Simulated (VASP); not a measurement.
These are modified Becke-Johnson potential (mBJ), VASP's PBE PAW potentials (set 64) (plane waves; VASP 6.6.1) values and carry that method's errors.

VASP input:

### KPOINTS
```
Regular mesh
0
gamma
 7 7 5
```

### POSCAR
```
HgTe
1
    4.6102848921     0.0000000000     0.0000000000
    0.0000000000     4.6102848921     0.0000000000
    0.0000000000     0.0000000000     6.5020173588
Hg Te
2 2
Direct
  0.0000000000   0.0000000000   0.0000000000
  0.5000000000   0.5000000000   0.5000000000
  0.5000000000   0.0000000000   0.2500000000
  0.0000000000   0.5000000000   0.7500000000
```

KPOINTS_OPT:
```
k-points along high-symmetry lines
15
Line-mode
Reciprocal
  0.000000   0.000000   0.000000 ! GAMMA
  0.500000   0.500000   0.000000 ! S

  0.000000   0.000000   0.000000 ! GAMMA
  0.000000   0.000000   0.500000 ! Z

  0.000000   0.000000   0.000000 ! GAMMA
  0.500000   0.000000   0.000000 ! X

  0.000000   0.000000   0.000000 ! GAMMA
  0.000000   0.500000   0.000000 ! Y

  0.000000   0.000000   0.000000 ! GAMMA
  0.500000   0.000000   0.500000 ! U

  0.000000   0.000000   0.000000 ! GAMMA
  0.000000   0.500000   0.500000 ! T

  0.500000   0.500000   0.000000 ! S
  0.500000   0.500000   0.500000 ! R

  0.000000   0.000000   0.500000 ! Z
  0.500000   0.500000   0.500000 ! R
```

### INCAR
```
LMIXTAU = .TRUE.
LCHARG = .FALSE.
EDIFF = 1E-6   ! SCF stop (eV)
LASPH = .TRUE.   ! aspherical one-centre terms
LWAVE = .FALSE.
LMAXMIX = 6   ! l cut-off of mixed one-centre charges
LREAL = .FALSE.   ! projection in real space or not
SYSTEM = HgTe
NELM = 200   ! most electronic steps
ISIF = 0
ALGO = Normal   ! blocked Davidson
ISMEAR = 0
ENCUT = 400   ! plane-wave cut-off (eV)
SIGMA = 0.05
LORBIT = 11   ! lm-projected
PREC = Accurate
METAGGA = MBJ
```

POTCAR, in this order: Hg Te (PBE.64 set). Program: vasp_std. Read from the step before: WAVECAR.

Output of the run:

**OUTCAR**
```
 ion  position               nearest neighbor table
   1  0.000  0.000  0.000-   3 2.82   4 2.82   4 2.82   3 2.82
   2  0.500  0.500  0.500-   3 2.82   4 2.82   3 2.82   4 2.82
   3  0.500  0.000  0.250-   1 2.82   2 2.82   2 2.82   1 2.82
   4  0.000  0.500  0.750-   1 2.82   2 2.82   1 2.82   2 2.82
  LATTYP: Found a simple tetragonal cell.
 ALAT       =     4.6102848921
 C/A-ratio  =     1.4103287565
 Subroutine PRICEL returns following result:
  LATTYP: Found a body centered tetragonal cell.
 ALAT       =     4.6102848921
 C/A-ratio  =     1.4103287565
 Subroutine GETGRP returns: Found  8 space group operations
The static configuration has the point symmetry D_2d.
The dynamic configuration has the point symmetry D_2d.
 Subroutine INISYM returns: Found  8 space group operations
 Subroutine IBZKPT returns following result:
 Found     30 irreducible k-points:

 Following reciprocal coordinates:
            Coordinates               Weight
  0.000000  0.000000  0.000000      1.000000
  0.142857  0.000000  0.000000      4.000000
  0.285714  0.000000  0.000000      4.000000
  0.428571  0.000000  0.000000      4.000000
  0.142857  0.142857  0.000000      4.000000
  0.285714  0.142857  0.000000      8.000000
  0.428571  0.142857  0.000000      8.000000
  0.285714  0.285714  0.000000      4.000000
  0.428571  0.285714  0.000000      8.000000
  0.428571  0.428571  0.000000      4.000000
  0.000000  0.000000  0.200000      2.000000
  0.142857  0.000000  0.200000      8.000000
  0.285714  0.000000  0.200000      8.000000
  0.428571  0.000000  0.200000      8.000000
  0.142857  0.142857  0.200000      8.000000
  0.285714  0.142857  0.200000     16.000000
  0.428571  0.142857  0.200000     16.000000
  0.285714  0.285714  0.200000      8.000000
  0.428571  0.285714  0.200000     16.000000
  0.428571  0.428571  0.200000      8.000000
  0.000000  0.000000  0.400000      2.000000
  0.142857  0.000000  0.400000      8.000000
  0.285714  0.000000  0.400000      8.000000
  0.428571  0.000000  0.400000      8.000000
  0.142857  0.142857  0.400000      8.000000
  0.285714  0.142857  0.400000     16.000000
  0.428571  0.142857  0.400000     16.000000
  0.285714  0.285714  0.400000      8.000000
  0.428571  0.285714  0.400000     16.000000
  0.428571  0.428571  0.400000      8.000000
   k-points           NKPTS =     30   k-points in BZ     NKDIM =     30   number of bands    NBANDS=     22
   number of dos      NEDOS =    301   number of ions     NIONS =      4
   total plane-waves  NPLWV =  37800
   dimension x,y,z NGX =    30 NGY =   30 NGZ =   42
   dimension x,y,z NGXF=    60 NGYF=   60 NGZF=   84
   ions per type =               2   2
   PREC   = accura    normal or accurate (medium, high low for compatibility)
   ISTART =      1    job   : 0-new  1-cont  2-samecut
   ICHARG =      0    charge: 1-file 2-atom 10-const
   ISPIN  =      1    spin polarized calculation?
   LNONCOLLINEAR =      F non collinear calculations
   LSORBIT =      F    spin-orbit coupling
   INIWAV =      1    electr: 0-lowe 1-rand  2-diag
   ENCUT  =  400.0 eV  29.40 Ry    5.42 a.u.   7.52  7.52 10.60*2*pi/ulx,y,z
   NELM   =    200;   NELMIN=  2; NELMDL=  0     # of ELM steps
   EDIFF  = 0.1E-05   stopping-criterion for ELM
   LREAL  =      F    real-space projection
   NLSPLINE    = F    spline interpolate recip. space projectors
   LMAXMIX     =    6 max onsite mixed and CHGCAR
   VOSKOWN=      0    Vosko Wilk Nusair interpolation
   EDIFFG = 0.1E-04   stopping-criterion for IOM
   NSW    =      0    number of steps for IOM
   NBLOCK =      1;   KBLOCK =      1    inner block; outer block
   IBRION =     -1    ionic relax: 0-MD 1-quasi-New 2-CG
...
```

**OSZICAR**
```
       N       E                     dE             d eps       ncg     rms          rms(c)
DAV:   1     0.277808501412E+04    0.27781E+04   -0.26482E+00  1320   0.161E+01    0.575E+00
DAV:   2     0.277818431527E+04    0.99301E-01   -0.16245E+00  1332   0.723E+00    0.425E+00
DAV:   3     0.277842883513E+04    0.24452E+00   -0.16629E-01  1440   0.256E+00    0.341E+00
DAV:   4     0.277911262693E+04    0.68379E+00   -0.10127E+00  1320   0.737E+00    0.283E+00
DAV:   5     0.277891110157E+04   -0.20153E+00   -0.58375E-01  1320   0.607E+00    0.122E+00
DAV:   6     0.277910608953E+04    0.19499E+00   -0.19745E-02  1356   0.119E+00    0.128E-01
DAV:   7     0.277922816260E+04    0.12207E+00   -0.22430E-02  1380   0.790E-01    0.438E-01
DAV:   8     0.277919775423E+04   -0.30408E-01   -0.13697E-02  1356   0.677E-01    0.999E-02
DAV:   9     0.277923326471E+04    0.35510E-01   -0.21031E-03  1332   0.268E-01    0.679E-02
DAV:  10     0.277920371641E+04   -0.29548E-01   -0.73828E-04  1422   0.219E-01    0.141E-01
DAV:  11     0.277921976639E+04    0.16050E-01   -0.36291E-04  1332   0.169E-01    0.448E-02
DAV:  12     0.277922547662E+04    0.57102E-02   -0.12916E-04  1380   0.784E-02    0.252E-02
DAV:  13     0.277922951124E+04    0.40346E-02   -0.13795E-05  1566   0.199E-02    0.131E-02
DAV:  14     0.277922728907E+04   -0.22222E-02   -0.40545E-06  1240   0.188E-02    0.196E-02
DAV:  15     0.277922946695E+04    0.21779E-02   -0.19102E-06  1120   0.114E-02    0.469E-03
DAV:  16     0.277923103954E+04    0.15726E-02   -0.20462E-06   998   0.121E-02    0.583E-03
DAV:  17     0.277923140139E+04    0.36186E-03   -0.85814E-07   744   0.594E-03    0.331E-03
DAV:  18     0.277923137750E+04   -0.23893E-04   -0.80160E-08   702   0.171E-03    0.239E-03
DAV:  19     0.277923128053E+04   -0.96970E-04   -0.30601E-08   702   0.133E-03    0.194E-03
DAV:  20     0.277923158468E+04    0.30415E-03   -0.17405E-07   690   0.321E-03    0.341E-03
DAV:  21     0.277923097895E+04   -0.60573E-03   -0.28377E-07   714   0.384E-03    0.626E-04
DAV:  22     0.277923107309E+04    0.94134E-04   -0.12445E-07   696   0.269E-03    0.163E-03
DAV:  23     0.277923100600E+04   -0.67088E-04   -0.62259E-09   714   0.587E-04    0.118E-03
DAV:  24     0.277923095760E+04   -0.48401E-04   -0.17902E-09   690   0.224E-04    0.102E-03
DAV:  25     0.277923086398E+04   -0.93618E-04   -0.31278E-09   714   0.361E-04    0.697E-04
DAV:  26     0.277923081811E+04   -0.45868E-04   -0.40021E-09   678   0.529E-04    0.601E-04
DAV:  27     0.277923080885E+04   -0.92676E-05   -0.55270E-10   696   0.156E-04    0.559E-04
DAV:  28     0.277923076194E+04   -0.46908E-04   -0.43803E-10   684   0.169E-04    0.302E-04
DAV:  29     0.277923073551E+04   -0.26428E-04   -0.23339E-10   684   0.127E-04    0.193E-04
DAV:  30     0.277923071146E+04   -0.24048E-04   -0.95207E-11   690   0.629E-05    0.875E-05
DAV:  31     0.277923070101E+04   -0.10447E-04   -0.48012E-11   696   0.460E-05    0.479E-05
DAV:  32     0.277923069679E+04   -0.42246E-05   -0.15120E-11   684   0.246E-05    0.232E-05
DAV:  33     0.277923069483E+04   -0.19607E-05   -0.90476E-12   696   0.204E-05    0.144E-05
DAV:  34     0.277923069175E+04   -0.30767E-05   -0.55649E-12   684   0.114E-05    0.146E-06
DAV:  35     0.277923069162E+04   -0.13218E-06    0.26075E-12   684   0.817E-06
   1 F= 0.27792307E+04 E0= 0.27792309E+04  d E =-.372718E-03
       N       E                     dE             ncg
       N       E                     dE             ncg
       N       E                     dE             ncg
       N       E                     dE             ncg
```

### OUTCAR
```
------------------------ aborting loop because EDIFF is reached ----------------------------------------
  volume of cell :      138.20
      direct lattice vectors                 reciprocal lattice vectors
     4.610284892  0.000000000  0.000000000     0.216906335  0.000000000  0.000000000
     0.000000000  4.610284892  0.000000000     0.000000000  0.216906335  0.000000000
     0.000000000  0.000000000  6.502017359     0.000000000  0.000000000  0.153798421
 POSITION                                       TOTAL-FORCE (eV/Angst)
 -----------------------------------------------------------------------------------
      0.00000      0.00000      0.00000        -0.000000      0.000000      0.000000
      2.30514      2.30514      3.25101         0.000000     -0.000000     -0.000000
      2.30514      0.00000      1.62550         0.000000     -0.000000      0.000000
      0.00000      2.30514      4.87651         0.000000     -0.000000     -0.000000
 -----------------------------------------------------------------------------------
    total drift:                                0.000000      0.000000     -0.000000
  FREE ENERGIE OF THE ION-ELECTRON SYSTEM (eV)
  ---------------------------------------------------
  free  energy   TOTEN  =      2779.2306916195 eV

  energy  without entropy=     2779.2310643373  energy(sigma->0) =     2779.23087798

     CMBJ =    1.0000

     CMBJA=   -0.0120

     CMBJB=    1.0230

     CMBJE=    0.5000

    CMBJ =    1.2599

 total charge

# of ion       s       p       d       tot
------------------------------------------
    1        0.659   0.375   9.338  10.373
    2        0.659   0.375   9.338  10.373
    3        1.357   2.075   0.032   3.464
    4        1.357   2.075   0.032   3.464
--------------------------------------------------
tot          4.034   4.900  18.740  27.674
```
(Selected blocks of OUTCAR.)

**OUTCAR**
```
 val. band max:        3.0586118223   @ k =   0.0000   0.0000   0.0000

 cond. band min:       4.1304450985   @ k =   0.1429   0.0000   0.0000


 Fermi energy:         3.0755435623

 k-point     1 :       0.0000    0.0000    0.0000
  band No.  band energies     occupation
      1      -8.5336      2.00000
      2      -7.8652      2.00000
      3      -4.1500      2.00000
      4      -4.1500      2.00000
      5      -4.1495      2.00000
      6      -3.8985      2.00000
      7      -3.8374      2.00000
      8      -3.8374      2.00000
      9      -3.6243      2.00000
     10      -3.6230      2.00000
     11      -3.5643      2.00000
     12      -3.1701      2.00000
     13      -1.9275      2.00000
     14       1.0058      2.00000
     15       1.0058      2.00000
     16       3.0464      1.59081
     17       3.0498      1.53388
     18       3.0498      1.53388
     19       3.0586      1.36799
     20       5.3958      0.00000
     21       6.2702      0.00000
     22       7.7427      0.00000

 k-point     2 :       0.1429    0.0000    0.0000
  band No.  band energies     occupation
      1      -8.4738      2.00000
      2      -7.8675      2.00000
      3      -4.1358      2.00000
      4      -4.1252      2.00000
      5      -4.1192      2.00000
      6      -3.9174      2.00000
      7      -3.8549      2.00000
      8      -3.7939      2.00000
      9      -3.6293      2.00000
     10      -3.6208      2.00000
     11      -3.5768      2.00000
     12      -3.1256      2.00000
     13      -1.9464      2.00000
     14       0.7299      2.00000
     15       1.1256      2.00000
     16       1.7201      2.00000
     17       2.7705      2.00000
     18       2.9796      1.99336
     19       4.1304      0.00000
     20       5.6117      0.00000
     21       6.7508      0.00000
     22       7.6475      0.00000

 k-point     3 :       0.2857    0.0000    0.0000
  band No.  band energies     occupation
      1      -8.3175      2.00000
...
```

mBJ is a potential without an energy functional, so only the levels count. Unless said otherwise, spin-orbit coupling is left out, though it shifts the bands of the heavy elements here.

The compound is HgTe in the zinc blende structure. This cell is a film held at an in-plane strain of +0 % and +0 %, modelled as a bulk crystal without vacuum. Its c axis is slightly shorter than in the cubic crystal, which lowers the symmetry to tetragonal. At zero strain this is a numerical leftover, not a real distortion, and so is the small splitting that it causes among the p-like levels at Γ.

The run finds no gap. The lines "val. band max" and "cond. band min" don't bound one: the 36 electrons would fill 18 bands, but at Γ bands 16 to 19 lie almost together at the Fermi level and are all partly filled. The "cond. band min" is only the lowest empty level on the mesh's other k-points.
